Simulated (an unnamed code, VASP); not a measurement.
# Ga28N27 (start site: Ga_i (6-fold void)) in two plane-wave programs

Wanted: the spread between two codes on one cell, functional and k mesh. The cell is taken from a series of runs on this material, whose earlier steps may have relaxed, scaled, displaced or heated it; both programs get it as it stands.

Calculated with the unnamed code; plane waves, with VASP 6.6.1 beside it; r2SCAN.

## 1. Starting point

The cell holds 55 atoms: 28 Ga and 27 N. Cell: a = 9.542 Å, b = 9.542 Å, c = 9.542 Å, α = 60.0°, β = 60.0°, γ = 60.0°. It derives from GaN (GaN (F-43m)). Nearest the centre at fractional (0.208, 0.875, 0.708): Ga28 at 0.79 Å, N46 at 1.73 Å, N37 at 2.07 Å, Ga18 at 2.09 Å, N31 at 2.10 Å, Ga12 at 2.13 Å, Ga3 at 2.31 Å, N35 at 2.78 Å. The cell carries charge +1.

Structure file:

```cif
data_structure
_symmetry_space_group_name_H-M 'P 1'
_symmetry_Int_Tables_number 1
_cell_length_a 9.5421
_cell_length_b 9.5421
_cell_length_c 9.5421
_cell_angle_alpha 60.000
_cell_angle_beta 60.000
_cell_angle_gamma 60.000
_cell_volume 614.35
loop_
_atom_site_label
_atom_site_type_symbol
_atom_site_fract_x
_atom_site_fract_y
_atom_site_fract_z
_atom_site_occupancy
Ga1 Ga 0.99113 0.02060 0.01489 1
Ga2 Ga 0.99954 0.99871 0.33412 1
Ga3 Ga 0.96956 0.98446 0.63272 1
Ga4 Ga 0.00280 0.33629 0.99612 1
Ga5 Ga 0.00083 0.33134 0.33555 1
Ga6 Ga 0.00036 0.33995 0.66353 1
Ga7 Ga 0.99224 0.64422 0.01596 1
Ga8 Ga 0.99854 0.66833 0.32863 1
Ga9 Ga 0.99545 0.67283 0.65862 1
Ga10 Ga 0.33739 0.00214 0.00057 1
Ga11 Ga 0.33563 0.99942 0.33411 1
Ga12 Ga 0.35171 0.02058 0.65430 1
Ga13 Ga 0.33766 0.32906 0.00083 1
Ga14 Ga 0.33336 0.33751 0.33053 1
Ga15 Ga 0.33294 0.33629 0.66599 1
Ga16 Ga 0.33982 0.66349 0.00300 1
Ga17 Ga 0.33397 0.66608 0.32963 1
Ga18 Ga 0.35282 0.64425 0.65540 1
Ga19 Ga 0.67097 0.99941 0.99879 1
Ga20 Ga 0.66662 0.00320 0.32979 1
Ga21 Ga 0.67094 0.99872 0.66272 1
Ga22 Ga 0.66735 0.33752 0.99653 1
Ga23 Ga 0.66760 0.33413 0.33078 1
Ga24 Ga 0.67237 0.33134 0.66400 1
Ga25 Ga 0.66645 0.66608 0.99715 1
Ga26 Ga 0.66714 0.66552 0.33030 1
Ga27 Ga 0.66547 0.66833 0.66171 1
Ga28 Ga 0.13495 0.87337 0.79816 1
N29 N 0.08845 0.08776 0.08893 1
N30 N 0.09043 0.08849 0.40237 1
N31 N 0.10422 0.09976 0.76739 1
N32 N 0.08851 0.40511 0.08984 1
N33 N 0.08343 0.41982 0.41296 1
N34 N 0.08309 0.42242 0.74627 1
N35 N 0.08454 0.76056 0.06471 1
N36 N 0.08606 0.74887 0.40651 1
N37 N 0.10604 0.69655 0.76915 1
N38 N 0.42265 0.08027 0.08580 1
N39 N 0.41836 0.08778 0.41261 1
N40 N 0.42575 0.08776 0.75162 1
N41 N 0.41791 0.41846 0.08109 1
N42 N 0.41770 0.41737 0.41557 1
N43 N 0.42666 0.40512 0.75167 1
N44 N 0.41774 0.75244 0.08092 1
N45 N 0.41822 0.74890 0.41279 1
N46 N 0.40156 0.76055 0.74771 1
N47 N 0.74945 0.08778 0.08153 1
N48 N 0.74904 0.08575 0.41221 1
N49 N 0.73921 0.08849 0.75359 1
N50 N 0.75238 0.41737 0.08088 1
N51 N 0.75160 0.41639 0.41478 1
N52 N 0.74979 0.41981 0.74660 1
N53 N 0.74964 0.74889 0.08138 1
N54 N 0.74847 0.75274 0.41163 1
N55 N 0.74333 0.74887 0.74924 1
```

## 2. The unnamed code: single point, r2SCAN

The unnamed code runs on its PAW soft_1 files.

With cell and atoms fixed, the geometry can't cause a difference; cores, projectors, grids and the points listed under the comparison can.

Input file input.yaml:

```yaml
crystal:
  checkpoint: "../qp1_M2.relax.run"
  host: checkpoint
total_charge: 1
basis:
  ecutwfc: 500
  xc_grid: 2
hamiltonian:
  xc: r2scan
  pseudopotentials: { kind: paw, paw: { folder: soft_1 } }
kpoints:
  mp_grid: { grid: [2, 2, 2], shift: [0.5, 0.5, 0.5] }
magnetization:
  spin_polarized: true
  initial_magnetization: 2
  spin_locking: { lock_magnetization: hard }
scf:
  occupations: { method: fixed }
  max_iter: 100
output:
  forces: true
  eigenvalues: true
  charged_corrections:
    epsilon: 6.0
    static_epsilon: 10.56
    defect_position: [0.208333, 0.875, 0.708333]
  eigenstates: { localisation: true }
  populations: true
  efg: {}
  band_densities: [{ bands: [v1, v1] }, { bands: [c1, c1] }]
  write_density: true
  write_potential: true
  volumetric_format: npy
checkpoint:
  read: "../qp1_M2.relax.run"
  write: "../qp1_M2.point.run"
  compress: false
  write_wavefunctions: false
  write_every: 100000
```

Launch:

```console
$ dft run input.yaml --threads 4 --pin off --max-ram 15073MiB --backend cpu --events-out ev --progress --plain --runs-dir out
```

Numbers of over 12 decimals in the logs are rounded to 6 here.

What it wrote:

```text
Warning: This run holds its total moment fixed (magnetization.spin_locking.lock_magnetization: hard) and mixes its density by anderson or broyden (scf.mixing.algorithm, typed or taken by auto). Slabs with a fixed moment have converged under broyden above another state at the same moment, at the default mixing steps and at smaller ones, and under scf.lower_state_search: standard, light or off a state that such a mixer [...]
crystal.checkpoint: the structure is that of <dir>, a `relax` run, at its step 22: its result, under r2scan at a charge of 1 e; 55 atoms read, 0 with a starting moment; crystal.structure_sha256 for this input is
Engine: dft, aarch64-unknown-linux-gnu
Pseudopotentials: kind: paw
Pseudopotential: Ga, paw, valence charge 13, recommended cutoff 500 eV (meta_gga), soft_1/Ga.paw
Pseudopotential: N, paw, valence charge 5, recommended cutoff 500 eV (meta_gga), soft_1/N.paw
Functional definition: r2SCAN
  parameter k0 = 0.174
  parameter k1 = 0.065
  parameter a1 = 4.9479
  exchange = r2scan_x(k0 = k0, k1 = k1, a1 = a1)
  correlation = r2scan_c
Crystal: 55 atoms, lattice volume = 614.353 Å³
Basis set: ecut = 500 eV, 15593 PW (Γ), exchange–correlation on 144×144×144 points (8 copies of the dense FFT grid, shifted against one another)
Bands: 305, of which v1, the nominal top of the filled ones, is band 249 counted from 1 (248 counted from 0)
Symmetry: 1 space group operations
Space group: P1 (ITA 1), of the structure as read, at distance tolerance 8.5e-5 Å
Magnetic group: BNS 1.1 (UNI 1), of the structure as read, at distance tolerance 8.5e-5 Å
k-points: 4 of 8 (time reversal used)
Non-local potential: Ga, projectors of the file, l = 0: 2, l = 1: 2, l = 2: 3, l = 3: 1
Non-local potential: N, projectors of the file, l = 0: 2, l = 1: 2, l = 2: 1
PAW form: soft (Blöchl's): semilocal exchange-correlation on the pseudo side does not see the compensation charge
PAW frozen core: Ga, regenerated for the run's functional (the file was generated under x = pbe(κ = 0.804, μ = 0.219515), c = pbe(β = 0.066725))
PAW frozen core: N, regenerated for the run's functional (the file was generated under x = pbe(κ = 0.804, μ = 0.219515), c = pbe(β = 0.066725))
PAW one-centre angular grid: Ga, 590 points (default); XC on 160 Gauss nodes
PAW one-centre angular grid: N, 302 points (default); XC on 160 Gauss nodes
Initial density: read from a saved state, or passed on in memory by an earlier SCF of this step, an earlier step, the calling program or the single point that the run made first
Stability of the state it starts from, as read at its close in the collinear treatment: not read, because the mixer in use, unlike msr1, does not test its closes by its own steps (another_mixer); its run was given moments
Starting moments: Σ|m| = 2 μB on 55 of 55 sites; this step starts from the density that it was given
Initial wavefunctions: those read from a saved state, or passed on in memory by an earlier step or the calling program
Functional: x = r2scan, c = r2scan; τ floored in thin density (d = 2e-4 eV/Å³)
SCF iter   1: F=—  HF=-116555.133367 eV  |F-HF|=—  |Δ(HF+E_count)|=         —  Δρ=5.96e-7 (↑5.94e-7 ↓5.96e-7)  dr2=7.65e-9  dr2_τ=4.66e-11  dr2_m=1.48e-11  M=2.000 μB ∫|m|=2.180 μB  β_m=1.20  ethr=4.86e-12  ⟨swp⟩=3.5  Hψ=6011  notcnv=0
preconditioner: auto → Resta (q_TF=auto, 2.634 Å⁻¹)  ε∞=4.6  [insulator: Δε(μ)=0.591 eV  Ē_g=17.546 eV  n_scr=180 (ndim 8)  ℏωp=33.4 eV  f_vac=0.002  ε∞_Penn≈4.6]
spin=Collinear: Resta preconditioning applied to the charge; magnetization (m = ρ↑ − ρ↓) channel mixes plain (no charge-response kernel on spin).
SCF iter   2: F=-116555.133367 eV  HF=-116555.133367 eV  |F-HF|=7.74e-9  |Δ(HF+E_count)|=   6.82e-9  Δρ=4.54e-7 (↑4.49e-7 ↓4.54e-7)  dr2=4.40e-9  dr2_τ=2.32e-11  dr2_m=1.21e-12  M=2.000 μB ∫|m|=2.180 μB  ethr=1.54e-12  ⟨swp⟩=5.5  Hψ=10448  notcnv=0
SCF 1 converged in 2 iterations: F = -116555.133367 eV  dr2 = 4.40e-9
  greatest PAW one-centre occupation: 0.996 electrons in one spin orbital (limit 2), on the Ga atom at site 54 (counted from 0), in its partial waves of l = 2
this state was not tested for a lower state beside it, because the mixer in use, unlike msr1, does not test its closes by its own steps (another_mixer; see scf.mixing.algorithm and scf.lower_state_search)
SCF converged after 2 iterations
Magnetization: 2.0000 μB (250.0000 up, 248.0000 down)
Absolute magnetization: 2.1863 μB (∫|ρ↑−ρ↓|, with the PAW one-centre terms)
[...]
k-point 2 ↑: bands = [... 245 lower, 9.2984, 9.4339, 9.5122, 12.1251, 12.3451, 13.6103, 14.0050, 14.1150, ... 52 higher]
  k-point 3 ↓: bands = [... 245 lower, 9.3571, 9.5537, 9.6113, 13.2146, 13.3545, 13.7611, 14.0360, 14.3775, ... 52 higher]
--- Löwdin populations: 55 sites ---
  site symbol       q [e]    m [muB]
     0     Ga     12.1391     0.0002
     1      N      5.8020     0.0068
     2     Ga     12.1632     0.0221
     3      N      5.7955     0.1254
     4     Ga     12.4716     0.4534
     5      N      5.8062     0.2313
     6     Ga     12.1392     0.0003
     7      N      5.8017     0.0150
     8     Ga     12.1449     0.0110
     9      N      5.7942     0.0068
    10     Ga     12.1438     0.0019
    11      N      5.7916     0.0273
    12     Ga     12.1460     0.0018
    13      N      5.7933     0.0026
    14     Ga     12.1536     0.0121
    15      N      5.7958     0.0476
    16     Ga     12.1935     0.0552
    17      N      5.7745     0.4041
    18     Ga     12.1245     0.0015
    19      N      5.7997     0.0055
    20     Ga     12.1294     0.0058
    21      N      5.7968     0.0040
    22     Ga     12.1391     0.0002
    23      N      5.8020     0.0068
[...]
47      N      5.7942     0.0068
    48     Ga     12.1482     0.0063
    49      N      5.7971     0.0020
    50     Ga     12.1524     0.0020
    51      N      5.7918     0.0003
    52     Ga     12.1536     0.0121
    53      N      5.7958     0.0476
    54     Ga     12.3162     0.1480
  spilling = 0.001800 (of n_electrons = 498.000000)
--- Band densities, each state counted as filled ---
  window                                       electrons  max residual (eV)  cut levels
  bands: [v1, v1]                    1.000000 + 1.000000             3.5e-5           0
  bands: [c1, c1]                    1.000000 + 1.000000             4.4e-5           0
```

Run time: 2 min. Hardware: 4 threads of Arm Neoverse V1, shared host; peak memory 4.9 GiB.

## 3. VASP: single point, r2SCAN

The same cell, functional and mesh now go to VASP, with its own data sets.

Lines of VASP's logs that name or quote its potential files are left out.

Input file INCAR:

```
SYSTEM = Ga28N27
PREC = Accurate
ENCUT = 580
EDIFF = 1E-06
NELM = 200
ISMEAR = 0
SIGMA = 0.01
LREAL = Auto
ALGO = Normal
METAGGA = R2SCAN
LASPH = .TRUE.
NELECT = 498
NBANDS = 288
ISPIN = 2
MAGMOM = -0 0 0.09 -0 0 0 0 0 0.01 0 0 -0 -0 0 -0 0 0 0 0 0 0 0 0 0 0 0 0 0.04 0.01 0.1 0.18 0.01 0.01 0.02 0 0.04 0.32 0 0 0.01 0 0 0.01 0 0 0 0 0.03 0.1 0 0 0.01 0 0 0.04
LORBIT = 11
LWAVE = .FALSE.
LCHARG = .FALSE.
ISIF = 2
ISYM = 0
NUPDOWN = 2
GGA_COMPAT = .FALSE.
LMIXTAU = .TRUE.
```

Input file POSCAR:

```
Ga28N27
1.0
    0.0000000000      6.7472908298      6.7472908298
    6.7472908298      0.0000000000      6.7472908298
    6.7472908298      6.7472908298      0.0000000000
Ga N
28 27
Direct
    0.9911293317      0.0205961017      0.0148886163
    0.9995414673      0.9987124092      0.3341240535
    0.9695551940      0.9844617301      0.6327182090
    0.0028042555      0.3362885753      0.9961209766
    0.0008253197      0.3313351767      0.3355516321
    0.0003592033      0.3399525184      0.6635268565
    0.9922407831      0.6442223973      0.0159622660
    0.9985432902      0.6683309142      0.3286314813
    0.9954466022      0.6728307091      0.6586217014
    0.3373943712      0.0021360916      0.0005651180
    0.3356297066      0.9994156499      0.3341137616
    0.3517144234      0.0205775765      0.6543017625
    0.3376641053      0.3290593438      0.0008292138
    0.3333596416      0.3375111171      0.3305257311
    0.3329399748      0.3362855776      0.6659901720
    0.3398164216      0.6634905717      0.0030024783
    0.3339709796      0.6660801617      0.3296298483
    0.3528221540      0.6442521921      0.6553960298
    0.6709669574      0.9994112484      0.9987885424
    0.6666244433      0.0032007445      0.3297883281
    0.6709425743      0.9987154066      0.6627188374
    0.6673486760      0.3375152069      0.9965327068
    0.6675998599      0.3341289701      0.3307826880
    0.6723714582      0.3313410713      0.6640001253
    0.6664514624      0.6660812414      0.9971498521
    0.6671427940      0.6655163285      0.3302978293
    0.6654739015      0.6683277262      0.6617072778
    0.1349532850      0.8733666573      0.7981571718
    0.0884459885      0.0877573809      0.0889290038
    0.0904334545      0.0884882045      0.4023715473
    0.1042244439      0.0997598348      0.7673852037
    0.0885089336      0.4051061508      0.0898409880
    0.0834287833      0.4198158724      0.4129605727
    0.0830939326      0.4224166862      0.7462719229
    0.0845438186      0.7605640306      0.0647110284
    0.0860598532      0.7488710267      0.4065073510
    0.1060351871      0.6965457405      0.7691491446
    0.4226469995      0.0802711885      0.0857986222
    0.4183638283      0.0877752169      0.4126109909
    0.4257457989      0.0877585628      0.7516180960
    0.4179143507      0.4184636701      0.0810914665
    0.4176974418      0.4173681765      0.4155681430
    0.4266586427      0.4051246096      0.7516742914
    0.4177402104      0.7524405362      0.0809215893
    0.4182247630      0.7488970174      0.4127947310
    0.4015593944      0.7605529522      0.7477130607
    0.7494452250      0.0877802427      0.0815311566
    0.7490376287      0.0857480933      0.4122127681
    0.7392078353      0.0884917176      0.7535900165
    0.7523783467      0.4173687289      0.0808843040
    0.7516018534      0.4163935904      0.4147776708
    0.7497919953      0.4198130477      0.7466023382
    0.7496401440      0.7488925427      0.0813836770
    0.7484717994      0.7527428673      0.4116305703
    0.7433272532      0.7488733709      0.7492422756
```

Input file KPOINTS:

```
Points of the shifted mesh
8
Reciprocal
 0.2500000000  0.2500000000  0.2500000000 1
 0.2500000000  0.2500000000  0.7500000000 1
 0.2500000000  0.7500000000  0.2500000000 1
 0.2500000000  0.7500000000  0.7500000000 1
 0.7500000000  0.2500000000  0.2500000000 1
 0.7500000000  0.2500000000  0.7500000000 1
 0.7500000000  0.7500000000  0.2500000000 1
 0.7500000000  0.7500000000  0.7500000000 1
```

PAW data sets: Ga_d and N (PBE family, release 64).

Launch:

```console
$ export OMP_NUM_THREADS=3
$ mpirun -np 1 vasp_std
```

What it wrote:

```text
[banner, memory and clock lines left out]
running    1 mpi-ranks, on    1 nodes
[...]
Offloading initialized ...    1 GPUs detected
[...]
|                                                                             |
|               ----> ADVICE to this user running VASP <----                  |
|                                                                             |
|     You enforced a specific xc type in the INCAR file but a different       |
|     [... a line on the potential file left out ...]
|     I HOPE YOU KNOW WHAT YOU ARE DOING!                                     |
|                                                                             |

 LDA part: xc-table for (None), standard interpolation
 POSCAR, INCAR and KPOINTS ok, starting setup
[...]
entering main loop
       N       E                     dE             d eps       ncg     rms          rms(c)
DAV:   1     0.994154794210E+04    0.99415E+04   -0.19217E+05  9288   0.358E+03
DAV:   2     0.201209734402E+04   -0.79295E+04   -0.75652E+04  9216   0.104E+03
DAV:   3    -0.321795386091E+03   -0.23339E+04   -0.22028E+04 10752   0.359E+02
DAV:   4    -0.685870832929E+03   -0.36408E+03   -0.35199E+03  9968   0.138E+02
DAV:   5    -0.733382622226E+03   -0.47512E+02   -0.46939E+02 15520   0.489E+01BRMIX: very serious problems
 the old and the new charge density differ
 old charge density:   499.00000 new  498.00000
    0.376E+01
DAV:   6    -0.595873484587E+03    0.13751E+03   -0.15528E+02 14288   0.647E+01    0.117E+01
DAV:   7    -0.600281869151E+03   -0.44084E+01   -0.50170E+01 10544   0.181E+01    0.963E+00
DAV:   8    -0.600618203801E+03   -0.33633E+00   -0.50020E+00 10776   0.221E+01    0.432E+00
DAV:   9    -0.600848920927E+03   -0.23072E+00   -0.18839E+00 10808   0.101E+01    0.195E+00
[...]
DAV:  18    -0.600801558529E+03    0.64542E-05   -0.50748E-05 13600   0.595E-02    0.764E-03
DAV:  19    -0.600801558953E+03   -0.42314E-06   -0.17018E-05 10000   0.469E-02    0.507E-03
DAV:  20    -0.600801559209E+03   -0.25626E-06   -0.29504E-06  7328   0.132E-02
   1 F= -.60080156E+03 E0= -.60080156E+03  d E =-.193750E-16  mag=     2.0000
```

OUTCAR, selected parts (step 3):

```text
  FREE ENERGIE OF THE ION-ELECTRON SYSTEM (eV)
  ---------------------------------------------------
  free  energy   TOTEN  =      -600.8015592089 eV

  energy  without entropy=     -600.8015592089  energy(sigma->0) =     -600.80155921

 magnetization (x)
# of ion       s       p       d       tot
------------------------------------------
    1       -0.001  -0.000  -0.000  -0.001
    2       -0.002   0.001   0.013   0.011
    3        0.092   0.200   0.033   0.325
    4       -0.000  -0.000   0.000  -0.000
    5        0.002   0.005   0.003   0.010
    6        0.001   0.002   0.003   0.005
    7       -0.000   0.000   0.002   0.001
    8        0.005   0.003   0.001   0.009
    9        0.002   0.011   0.019   0.032
   10        0.000   0.001   0.000   0.001
   11        0.001   0.002   0.002   0.004
   12       -0.001  -0.000  -0.000  -0.001
   13       -0.000  -0.000   0.000  -0.000
[...]
--------------------------------------------------
tot          0.303   1.017   0.143   1.463

[... 1 further part left out ...]
```

The cell is charged against a uniform background. The gap is read on the k-mesh alone, so it is an upper bound where the band edges lie off the mesh.

## 4. Differences

Known differences besides the potentials themselves: VASP starts from the moments at which the unnamed code ended; VASP keeps PBE cores, the unnamed code makes them for the functional; fixed occupations in the unnamed code, narrow Gaussian smearing in VASP; the cutoff is 500 eV in the unnamed code and 580 eV in VASP (PREC = Accurate, projectors in real space); site moments are counted in spheres of each program's own size. Total energies have different zeros and are not compared.

Compared:

| quantity | unnamed code | VASP | difference |
| --- | --- | --- | --- |
| total moment, fixed by the input (μB) | 2.00 | 2.00 | 0.00 |
| moment on Ga3 (μB) | 0.09 | 0.33 | -0.24 |
| moment on N37 (μB) | 0.32 | 0.31 | +0.02 |
| moment on N31 (μB) | 0.18 | 0.17 | +0.01 |
| moment on Ga28 (μB) | 0.04 | 0.14 | -0.09 |
| moment on N49 (μB) | 0.10 | 0.10 | 0.00 |
| moment on N30 (μB) | 0.10 | 0.10 | 0.00 |

The largest component of a force difference here is 41 meV/Å. The cell carries a charge of +1 e against a uniform background, so its pressure also hangs on how the neutralising background is counted, and in a defect's cell a gap may be the spacing between its levels. The two runs ended with unlike total or site moments, perhaps in different magnetic states; the other differences may follow from that, so they don't measure the programs' precision.

## 5. What came out

| Item | Value |
| --- | --- |
| difference in moment on Ga3 (single point, r2SCAN) | -0.24 μB |

**Reading.** The difference in moment on Ga3 is -0.24 μB (single point, r2SCAN). The runs of the single point, r2SCAN pair ended with unlike moments, so it says little about numerical agreement. What causes the difference of the single point, r2SCAN pair stays open here. How closely two codes agree says nothing of how well the functional describes the real material.

[Lines on the potential files, build, host, timing and source positions are cut from VASP's logs without a mark.]

[Logs are printed without paths, hosts, clocks, repeated set-up lines and the standing remarks that a program may print on its own settings, such as how far it seeks lower states.]

[Hosts, paths, dates, database ids (printed as entryN), source tags and the programs' standing remarks are cut or masked in the printed files.]

[VASP runs that did not converge can be left out without a line of their own.]
